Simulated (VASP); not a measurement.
# CaVC2O6 (R-3) in VASP: single point with PBEsol

Aim: the single point of CaVC2O6 with PBEsol.

All numbers are computed with VASP 6.6.1; they aren't measurements. Logs are shortened: lines on timing, memory, paths and dates and some standing lists are left out, and cuts for length are marked.

### Step 1. Starting point

It takes space group R-3 (No. 148, trigonal). Conventional cell: a = 4.843 Å, b = 4.843 Å, c = 16.115 Å, α = 90.00°, β = 90.00°, γ = 120.00°. Around Ca (site symmetry -3) lie 6 O at 2.40 Å. Around V (site symmetry -3) lie 6 O at 2.10 Å. C (site symmetry 3) has 3 O at 1.29 Å as nearest neighbours. O (site symmetry 1) has 1 C at 1.29 Å as nearest neighbours.

The cell was built by a generator and needn't be a form met in nature.

### Step 2. Single point, PBEsol

Contents of INCAR:

```
SYSTEM = CaVC2O6
PREC = Accurate
ENCUT = 520
EDIFF = 1E-6
ISMEAR = -1
SIGMA = 0.1
LREAL = .FALSE.
LASPH = .TRUE.
NELM = 100
ALGO = Fast
ISIF = 2
LWAVE = .FALSE.
LCHARG = .FALSE.
GGA = PS
NBANDS = 44
```

Contents of KPOINTS:

```
regular mesh
0
G
  6 6 6
  0 0 0
```

Contents of POSCAR:

```
CaVC2O6
1.0
    4.8425835500      0.0000000000      0.0000000000
   -2.4212917800      4.1938004500      0.0000000000
   -2.4212917800      1.3979297600      5.3715745300
Ca V C O
1 1 2 6
Direct
    0.0000000000      0.0000000000      0.0000000000
    0.5000000000      0.5000000000      0.5000000000
    0.7577000000      0.2423000000      0.2731000000
    0.2423000000      0.7577000000      0.7269000000
    0.0389000000      0.2790000000      0.2680000000
    0.7210000000      0.4919000000      0.2680000000
    0.5081000000      0.9611000000      0.2680000000
    0.9611000000      0.7210000000      0.7320000000
    0.2790000000      0.5081000000      0.7320000000
    0.4919000000      0.0389000000      0.7320000000
```

Potentials or basis: VASP PAW PBE potentials, release 64 (Ca_sv, V_sv, C, O).

Command:

```console
$ cat potpaw_PBE.64/Ca_sv/POTCAR potpaw_PBE.64/V_sv/POTCAR potpaw_PBE.64/C/POTCAR potpaw_PBE.64/O/POTCAR > POTCAR
$ mpirun -np 1 vasp_std > vasp.out
```

OUTCAR:

```text
SYSTEM = CaVC2O6
   PREC = Accurate
   ENCUT = 520
   EDIFF = 1E-6
   ISMEAR = -1
   LREAL = .FALSE.
   LASPH = .TRUE.
   NELM = 100
   ISIF = 2
   GGA = PS

 ion  position               nearest neighbor table
   1  0.000  0.000  0.000-   5 2.40   8 2.40   7 2.40  10 2.40   6 2.40   9 2.40
   2  0.500  0.500  0.500-   5 2.10   8 2.10   6 2.10   9 2.10   7 2.10  10 2.10
   3  0.758  0.242  0.273-   7 1.29   5 1.29   6 1.29
   4  0.242  0.758  0.727-  10 1.29   8 1.29   9 1.29
   5  0.039  0.279  0.268-   3 1.29   2 2.10   1 2.40
   6  0.721  0.492  0.268-   3 1.29   2 2.10   1 2.40
   7  0.508  0.961  0.268-   3 1.29   2 2.10   1 2.40
   8  0.961  0.721  0.732-   4 1.29   2 2.10   1 2.40
   9  0.279  0.508  0.732-   4 1.29   2 2.10   1 2.40
  10  0.492  0.039  0.732-   4 1.29   2 2.10   1 2.40

  LATTYP: Found a trigonal (rhomboedric) cell.
 ALAT       =     6.0556316252
 COS(alpha) =     0.6802538293

  Lattice vectors:

 A1 = (   2.4212917700,   1.3979297600,   5.3715745300)
 A2 = (  -2.4212917800,   1.3979297600,   5.3715745300)
 A3 = (   0.0000000000,  -2.7958706900,   5.3715745300)

Analysis of symmetry for initial positions (statically):
=====================================================================
 Subroutine PRICEL returns:
 Original cell was already a primitive cell.

 Routine SETGRP: Setting up the symmetry group for a
 trigonal (rhombohedral) supercell.

 Subroutine GETGRP returns: Found  6 space group operations
 (whereof  6 operations were pure point group operations)
 out of a pool of 12 trial point group operations.

The static configuration has the point symmetry S_6 .

Analysis of symmetry for dynamics (positions and initial velocities):
=====================================================================
 Subroutine PRICEL returns:
 Original cell was already a primitive cell.

 Routine SETGRP: Setting up the symmetry group for a
 trigonal (rhombohedral) supercell.

 Subroutine GETGRP returns: Found  6 space group operations
 (whereof  6 operations were pure point group operations)
 out of a pool of 12 trial point group operations.

The dynamic configuration has the point symmetry S_6 .

 Subroutine INISYM returns: Found  6 space group operations
 (whereof  6 operations are pure point group operations),
 and found     1 'primitive' translations

----------------------------------------------------------------------------------------

                                     Primitive cell

  volume of cell :     109.0904

  direct lattice vectors                    reciprocal lattice vectors
     4.842583550  0.000000000  0.000000000     0.206501342  0.119223603  0.062055134
    -2.421291780  4.193800450  0.000000000     0.000000000  0.238447206 -0.062054886
    -2.421291780  1.397929760  5.371574530     0.000000000  0.000000000  0.186165154

  length of vectors
     4.842583550  4.842583618  6.055631629     0.246389755  0.246389689  0.186165154

  position of ions in fractional coordinates (direct lattice)
     0.000000000  0.000000000  0.000000000
     0.500000000  0.500000000  0.500000000
     0.757700000  0.242300000  0.273100000
     0.242300000  0.757700000  0.726900000
     0.038900000  0.279000000  0.268000000
     0.721000000  0.491900000  0.268000000
     0.508100000  0.961100000  0.268000000
     0.961100000  0.721000000  0.732000000
     0.279000000  0.508100000  0.732000000
     0.491900000  0.038900000  0.732000000

  ion indices of the primitive-cell ions
   primitive index   ion index
                 1           1
                 2           2
                 3           3
                 4           4
                 5           5
                 6           6
                 7           7
                 8           8
                 9           9
                10          10

----------------------------------------------------------------------------------------

 KPOINTS: regular mesh

Automatic generation of k-mesh.
 Grid dimensions read from file:
 generate k-points for:    6    6    6

 Generating k-lattice:

  Cartesian coordinates                     Fractional coordinates (reciprocal lattice)
     0.034416890  0.019870601  0.010342522     0.166666667  0.000000000  0.000000000
     0.000000000  0.039741201 -0.010342481     0.000000000  0.166666667  0.000000000
     0.000000000  0.000000000  0.031027526     0.000000000  0.000000000  0.166666667

  Length of vectors
     0.041064959  0.041064948  0.031027526

  Shift w.r.t. Gamma in fractional coordinates (k-lattice)
     0.000000000  0.000000000  0.000000000

 Subroutine IBZKPT returns following result:
 ===========================================

 Found     40 irreducible k-points:

 Following reciprocal coordinates:
            Coordinates               Weight
  0.000000  0.000000  0.000000      1.000000
  0.166667  0.000000 -0.000000      6.000000
  0.333333  0.000000  0.000000      6.000000
  0.500000  0.000000  0.000000      3.000000
  0.166667  0.166667 -0.000000      6.000000
  0.333333  0.166667  0.000000      6.000000
[... 16 lines left out ...]
  0.166667  0.333333  0.166667      6.000000
  0.333333  0.166667 -0.166667      6.000000
 [... further k-points ...]
   k-points           NKPTS =     40   k-points in BZ     NKDIM =     40   number of bands    NBANDS=     44
   number of dos      NEDOS =    301   number of ions     NIONS =     10
   total plane-waves  NPLWV =  62208
   dimension x,y,z NGX =    36 NGY =   36 NGZ =   48
   dimension x,y,z NGXF=    72 NGYF=   72 NGZF=   96
   ions per type =               1   1   2   6
   NGX,Y,Z   is equivalent  to a cutoff of  12.36, 12.36, 13.18 a.u.
   NGXF,Y,Z  is equivalent  to a cutoff of  24.72, 24.72, 26.35 a.u.
 SYSTEM =  CaVC2O6
   PREC   = accura    normal or accurate (medium, high low for compatibility)
   ISTART =      0    job   : 0-new  1-cont  2-samecut
   ICHARG =      2    charge: 1-file 2-atom 10-const
   ISPIN  =      1    spin polarized calculation?
   LNONCOLLINEAR =      F non collinear calculations
   LSORBIT =      F    spin-orbit coupling
   LASPH  =      T    aspherical Exc in radial PAW
   ENCUT  =  520.0 eV  38.22 Ry    6.18 a.u.   9.00  9.00 11.26*2*pi/ulx,y,z
   NELM   =    100;   NELMIN=  2; NELMDL= -5     # of ELM steps
   EDIFF  = 0.1E-05   stopping-criterion for ELM
   LREAL  =      F    real-space projection
   EDIFFG = 0.1E-04   stopping-criterion for IOM
   NSW    =      0    number of steps for IOM
   IBRION =     -1    ionic relax: 0-MD 1-quasi-New 2-CG
   NFREE  =      0    steps in history (QN), initial steepest desc. (CG)
   ISIF   =      2    stress and relaxation
   ISYM   =      2    0-nonsym 1-usesym 2-fastsym
   POTIM  = 0.5000    time-step for ionic-motion
   TEBEG  =    0.0;   TEEND  =   0.0 temperature during run
   PSTRESS=    0.0 pullay stress
   NELECT =      67.0000    total number of electrons
   NUPDOWN=      -1.0000    fix difference up-down
   EMIN   =  10.00;   EMAX   =-10.00  energy-range for DOS
   EFERMI =   0.00;   METHOD = LEGACY
   ISMEAR =    -1;   SIGMA  =   0.10  broadening in eV -4-tet -1-fermi 0-gaus
   EFERMI_NEDOS =   21; number of points for ismear=-14 and -15
   IALGO  =     68    algorithm
   IMIX   =      4    mixing-type and parameters
     AMIX     =   0.40;   BMIX     =  1.00
     AMIX_MAG =   1.60;   BMIX_MAG =  1.00
  volume/ion in A,a.u.               =      10.91        73.62
  Fermi-wavevector in a.u.,A,eV,Ry     =   1.391567  2.629681 26.347138  1.936460
  Thomas-Fermi vector in A             =   2.515394
   LORBIT       =      0    0 simple, 1 ext, 2 COOP (PROOUT), +10 PAW based schemes
   GGA     = PS    functional components
   LHFCALC =     F    Hartree Fock is set to
   AEXX    =    0.0000 exact exchange contribution
   IVDW    =     0    specifies the selected vdW correction
   LEPSILON=     F    determine dielectric tensor
   LRPA    =     F    only Hartree local field effects (RPA)
 non-spin polarized calculation
 RMM-DIIS sequential band-by-band and
  energy-cutoff  :      520.00
  volume of cell :      109.09
 maximum number of plane-waves:      2960
   NGX = 17   NGY = 17   NGZ = 23

 number of electron      66.9999988 magnetization

 Free energy of the ion-electron system (eV)
  ---------------------------------------------------
  ext. energy  EPLUGINS =         0.00000000
  ---------------------------------------------------
  free energy    TOTEN  =       -80.24808412 eV

  energy without entropy =      -79.92006717  energy(sigma->0) =      -80.08407564

 E-fermi :   6.1215     XC(G=0): -10.6105

 val. band max:        6.1213947278   @ k =  -0.3333   0.1667  -0.0000
 cond. band min:       6.1333694936   @ k =   0.5000   0.1667  -0.1667
 fundamental gap:      0.0119747658
 Fermi energy:         6.1214886836

 k-point     1 :       0.0000    0.0000    0.0000
  band No.  band energies     occupation
      1     -58.5914      2.00000
      2     -35.8547      2.00000
      3     -32.6755      2.00000
      4     -32.5745      2.00000
      5     -32.5745      2.00000
      6     -19.7916      2.00000
[... 36 lines left out ...]
     43       9.4197      0.00000
     44      10.8857      0.00000

 k-point     2 :       0.1667    0.0000   -0.0000
  band No.  band energies     occupation
      1     -58.5914      2.00000
      2     -35.8544      2.00000
      3     -32.6754      2.00000
      4     -32.5751      2.00000
      5     -32.5747      2.00000
      6     -19.7677      2.00000
[... 36 lines left out ...]
     43       9.3586      0.00000
     44      10.8499      0.00000

 k-point     3 :       0.3333    0.0000    0.0000
  band No.  band energies     occupation
      1     -58.5914      2.00000
      2     -35.8539      2.00000
      3     -32.6751      2.00000
      4     -32.5761      2.00000
      5     -32.5749      2.00000
      6     -19.7017      2.00000
[... 36 lines left out ...]
     43       9.4880      0.00000
     44      10.9009      0.00000

 k-point     4 :       0.5000    0.0000    0.0000
  band No.  band energies     occupation
      1     -58.5914      2.00000
      2     -35.8537      2.00000
      3     -32.6749      2.00000
      4     -32.5766      2.00000
      5     -32.5750      2.00000
      6     -19.6551      2.00000
[... 882 lines left out ...]
     43       9.3223      0.00000
     44      10.8081      0.00000

 k-point    23 :       0.1667    0.3333    0.1667
  band No.  band energies     occupation
      1     -58.5914      2.00000
      2     -35.8537      2.00000
      3     -32.6749      2.00000
      4     -32.5763      2.00000
      5     -32.5753      2.00000
      6     -19.6713      2.00000
[... 36 lines left out ...]
     43      10.0209      0.00000
     44      10.7586      0.00000

 k-point    24 :       0.3333    0.1667   -0.1667
  band No.  band energies     occupation
      1     -58.5914      2.00000
      2     -35.8537      2.00000
      3     -32.6749      2.00000
      4     -32.5763      2.00000
      5     -32.5753      2.00000
      6     -19.6707      2.00000
[... 36 lines left out ...]
     43       9.7793      0.00000
     44      11.0008      0.00000

 [... further k-points ...]

------------------------ aborting loop because EDIFF is reached ----------------------------------------

  FORCE on cell =-STRESS in cart. coord.  units (eV):
  Direction    XX          YY          ZZ          XY          YZ          ZX
  --------------------------------------------------------------------------------------
  -------------------------------------------------------------------------------------
  Total       -0.1095963     -0.1095963     -3.6300637     -0.0000005      0.0000025      0.0000000
  in kB       -1.6096068     -1.6096069    -53.3136411     -0.0000079      0.0000370      0.0000000
  external PRESSURE =     -18.8442849 kB  Pullay stress =       0.0000000 kB

 VOLUME and BASIS-vectors are now :
 -----------------------------------------------------------------------------
  energy-cutoff  :      520.00
  volume of cell :      109.09
      direct lattice vectors                 reciprocal lattice vectors
     4.842583550  0.000000000  0.000000000     0.206501342  0.119223603  0.062055134
    -2.421291780  4.193800450  0.000000000     0.000000000  0.238447206 -0.062054886
    -2.421291780  1.397929760  5.371574530     0.000000000  0.000000000  0.186165154

 POSITION                                       TOTAL-FORCE (eV/Angst)
 -----------------------------------------------------------------------------------
      0.00000      0.00000      0.00000         0.000000     -0.000000      0.000000
     -0.00000      2.79587      2.68579         0.000000     -0.000000      0.000000
      2.42129      1.39793      1.46698         0.000000      0.000000     -0.420610
     -2.42129      4.19380      3.90460        -0.000000     -0.000000      0.420610
     -1.13607      1.54472      1.43958         0.671849      0.096050      0.389775
      1.65156      2.43758      1.43958        -0.419106      0.533813      0.389775
     -0.51549      4.40531      1.43958        -0.252743     -0.629864      0.389775
      1.13607      4.04701      3.93199        -0.671849     -0.096050     -0.389775
     -1.65156      3.15415      3.93199         0.419106     -0.533813     -0.389775
      0.51549      1.18642      3.93199         0.252743      0.629864     -0.389775
 -----------------------------------------------------------------------------------
    total drift:                                0.000000      0.000000     -0.000000

  FREE ENERGIE OF THE ION-ELECTRON SYSTEM (eV)
  ---------------------------------------------------
  free  energy   TOTEN  =       -80.2480841170 eV

  energy  without entropy=      -79.9200671658  energy(sigma->0) =      -80.08407564
```

Run time: 6.2 min. Hardware: 1 thread of Intel Xeon Platinum 8488C (Sapphire Rapids), shared host; peak memory 0.35 GiB.

What came out:

| Item | Value |
| --- | --- |
| Free energy | -80.2481 eV |
| Pressure | -1.9 GPa |
| Largest force | 0.783 eV/Å |
| Band gap on the k mesh | none (metal or under the smearing width) |

Forces on the atoms (eV/Å):
```
Ca   0.000  0.000  0.000
V    0.000  0.000  0.000
C    0.000  0.000 -0.421
C    0.000  0.000  0.421
O    0.672  0.096  0.390
O   -0.419  0.534  0.390
O   -0.253 -0.630  0.390
O   -0.672 -0.096 -0.390
O    0.419 -0.534 -0.390
O    0.253  0.630 -0.390
```

Stress tensor (GPa, compression positive):
```
-0.16  0.00  0.00
 0.00 -0.16  0.00
 0.00  0.00 -5.33
```

Caveat: the PAW data sets were made with another functional, which shifts forces and pressure a little; an odd number of electrons without spin polarisation forces a metal; a magnetic or distorted state may lie lower; the run has no spin polarisation; semilocal functionals often make such compounds metallic where correlation or magnetic order opens a gap, which also shifts bond lengths. With open d or f shells a metallic result of PBEsol can be an artefact of self-interaction; +U or a hybrid may open a gap.
